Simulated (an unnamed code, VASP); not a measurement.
# Ir (ladder Ir chain) in two plane-wave programs, part 2 of 2

Wanted: the spread between two codes on one cell, functional and k mesh.  The structure shown is the end of the unnamed-code relaxation below.

VASP 6.6.1 and the unnamed code.

So far: Set-up; the unnamed code: relaxation, PBE; VASP: single point, PBE.

## (3) VASP: single point, PBE (continued)

Level of this step: PBE, spin-polarised from a ferromagnetic start; plane waves and PAW (Ir) (VASP).

Numbers of over 12 decimals in the logs are rounded to 6 here.

From OUTCAR (step 3):

```text
ion  position               nearest neighbor table
   1  0.376  0.500  0.000-   2 2.55   2 2.55
   2  0.624  0.500  0.500-   1 2.55   1 2.55

  LATTYP: Found a simple orthorhombic cell.
 ALAT       =     2.4377243452
 B/A-ratio  =     3.0766399059
 C/A-ratio  =     3.6919678871

 Subroutine GETGRP returns: Found  8 space group operations
 (whereof  4 operations were pure point group operations)

The static configuration has the point symmetry C_2v.
 The point group associated with its full space group is D_2h.

 Found     15 irreducible k-points:

   k-points           NKPTS =     15   k-points in BZ     NKDIM =     15   number of bands    NBANDS=     16

   dimension x,y,z NGX =    60 NGY =   50 NGZ =   16
   dimension x,y,z NGXF=   120 NGYF=  100 NGZF=   32

   ENCUT  =  400.0 eV  29.40 Ry    5.42 a.u.  14.68 12.23  3.98*2*pi/ulx,y,z

   NELECT =      18.0000    total number of electrons

 k-points in reciprocal lattice and weights: Automatic mesh
   0.00000000  0.00000000  0.00000000       0.034
   0.00000000  0.00000000  0.03448276       0.069
   0.00000000  0.00000000  0.06896552       0.069
   0.00000000  0.00000000  0.10344828       0.069
   0.00000000  0.00000000  0.13793103       0.069
   0.00000000  0.00000000  0.17241379       0.069
   0.00000000  0.00000000  0.20689655       0.069
   0.00000000  0.00000000  0.24137931       0.069
   0.00000000  0.00000000  0.27586207       0.069
[...]
0.00000000  0.00000000  0.44827586       0.069
   0.00000000  0.00000000  0.48275862       0.069

 average (electrostatic) potential at core
       1 -60.8870       2 -60.8870

 E-fermi :  -2.8335

 spin component 1
 k-point     1 :       0.0000    0.0000    0.0000
  band No.  band energies     occupation
    ...
      5      -5.2103      1.00000
      6      -4.0893      1.00000
      7      -3.7143      1.00000
      8      -3.6218      1.00000
      9      -3.3066      0.99992
     10      -2.1029      0.00000
     11      -1.6328      0.00000
     12      -0.9714      0.00000
     13      -0.6713      0.00000
     14      -0.5866      0.00000
    ...

 k-point     2 :       0.0000    0.0000    0.0345
  band No.  band energies     occupation
    ...
      5      -5.1942      1.00000
      6      -4.0774      1.00000
      7      -3.8895      1.00000
      8      -3.7253      1.00000
      9      -3.0618      0.98972
     10      -2.1706      0.00000
     11      -1.8435      0.00000
     12      -1.3351      0.00000
     13      -0.4762      0.00000
     14      -0.2431      0.00000
    ...

 k-point     3 :       0.0000    0.0000    0.0690
  band No.  band energies     occupation
    ...
      4      -6.2475      1.00000
      5      -5.1461      1.00000
      6      -4.2942      1.00000
      7      -4.0353      1.00000
      8      -3.7655      1.00000
      9      -2.7285      0.10925
     10      -2.3515      0.00007
     11      -2.2629      0.00001
     12      -1.8428      0.00000
     13      -0.0982      0.00000
    ...

 k-point     4 :       0.0000    0.0000    0.1034
  band No.  band energies     occupation
    ...
      4      -6.1924      1.00000
      5      -5.0666      1.00000
      6      -4.7173      1.00000
      7      -3.9740      1.00000
      8      -3.8582      1.00000
      9      -2.7329      0.11805
     10      -2.5861      0.00705
     11      -2.4041      0.00019
     12      -2.3428      0.00005
     13       0.3187      0.00000
    ...

 k-point     5 :       0.0000    0.0000    0.1379
  band No.  band energies     occupation
    ...
      5      -5.1429      1.00000
      6      -4.9567      1.00000
      7      -4.0400      1.00000
      8      -3.8913      1.00000
      9      -3.2051      0.99941
     10      -2.8000      0.33883
     11      -2.7986      0.33260
     12      -2.0895      0.00000
     13       0.7487      0.00000
     14       1.0727      0.00000
    ...

 k-point     6 :       0.0000    0.0000    0.1724
  band No.  band energies     occupation
    ...
      7      -4.3288      1.00000
      8      -3.7920      1.00000
      9      -3.6496      1.00000
     10      -3.1813      0.99905
     11      -2.9386      0.89126
     12      -1.7788      0.00000
     13       1.1914      0.00000
     14       1.4935      0.00000
     15       3.3745      0.00000
     16       3.5221      0.00000

  Total        0.0658657     -0.1672200      0.3027694      0.0000000      0.0000000      0.0000000
  in kB        0.6413297     -1.6282096      2.9480453      0.0000000      0.0000000      0.0000000
  external PRESSURE =       0.6537218 kB  Pullay stress =       0.0000000 kB

  energy-cutoff  :      400.00
  volume of cell :      164.55
      direct lattice vectors                 reciprocal lattice vectors
     9.000000000  0.000000000  0.000000000     0.111111111  0.000000000  0.000000000
     0.000000000  7.500000000  0.000000000     0.000000000  0.133333333  0.000000000
     0.000000000  0.000000000  2.437724345     0.000000000  0.000000000  0.410218654

 POSITION                                       TOTAL-FORCE (eV/Angst)
 -----------------------------------------------------------------------------------
      3.37993      3.75000      0.00000        -0.030253      0.000000      0.000000
      5.62007      3.75000      1.21886         0.030253      0.000000      0.000000
 -----------------------------------------------------------------------------------
    total drift:                                0.000000     -0.000000     -0.000000

  FREE ENERGIE OF THE ION-ELECTRON SYSTEM (eV)
  ---------------------------------------------------
  free  energy   TOTEN  =       -11.8095074259 eV

  energy  without entropy=      -11.7666441211  energy(sigma->0) =      -11.78807577

 total charge
# of ion       s       p       d       tot
------------------------------------------
    1        0.748   0.393   6.970   8.111
    2        0.748   0.393   6.970   8.111
--------------------------------------------------
tot          1.496   0.785  13.940  16.222

 magnetization (x)
# of ion       s       p       d       tot
------------------------------------------
    1        0.031   0.012   0.595   0.637
    2        0.031   0.012   0.595   0.637
--------------------------------------------------
tot          0.062   0.023   1.190   1.275

[... 6 further parts left out ...]
```

## (4) Side by side

Known differences besides the PAW data sets themselves: VASP starts from the moments at which the unnamed code ended; the data sets hold 34 valence electrons in the unnamed code (default PAW (the set named soft_2) files) and 18 in VASP; the cutoff is 420 eV in the unnamed code and 400 eV in VASP; VASP leaves aspherical gradient terms in its spheres out (LASPH is not set), the unnamed code keeps them; the unnamed code's pressure holds a Pulay correction, VASP's none; site moments are counted in spheres of each program's own size. Total energies have different zeros and are not compared.

The two programs side by side:

| quantity | unnamed code | VASP | difference |
| --- | --- | --- | --- |
| pressure (GPa) | -0.05 | 0.07 | -0.11 |
| total moment (μB) | 1.29 | 1.40 | -0.10 |
| moment on Ir1 (μB) | 0.50 | 0.64 | -0.14 |
| moment on Ir2 (μB) | 0.50 | 0.64 | -0.14 |

At this near-relaxed geometry the largest component of a force difference is 30 meV/Å.

## (5) What moves the difference

The difference is large enough to ask for its cause, so further runs change the set-up of one program at a time, as the table lists.

| run | r.m.s. force difference (meV/Å) |
| --- | --- |
| as above | 17 |
| VASP with the data sets Ir_sv_GW and a cutoff of 520 eV | 7.0 |

## (6) What came out

- r.m.s. force difference (single point, PBE): 17 meV/Å

**Reading.** The r.m.s. force difference is 17 meV/Å (single point, PBE), beyond the 12 meV/Å picked in this series as the mark of a large difference. For single point, PBE: with VASP with the data sets Ir_sv_GW and a cutoff of 520 eV the r.m.s. force difference shrinks in size, from 17 to 7.0 meV/Å. Differences of this kind measure data sets and numerical settings, not the functional's error against experiment.

[Lines on the potential files, build, host, timing and source positions are cut from VASP's logs without a mark.]

[Logs are printed without paths, hosts, clocks, repeated set-up lines and the standing remarks that a program may print on its own settings, such as how far it seeks lower states.]

[Hosts, paths, dates, database ids (printed as entryN), source tags and the programs' standing remarks are cut or masked in the printed files.]
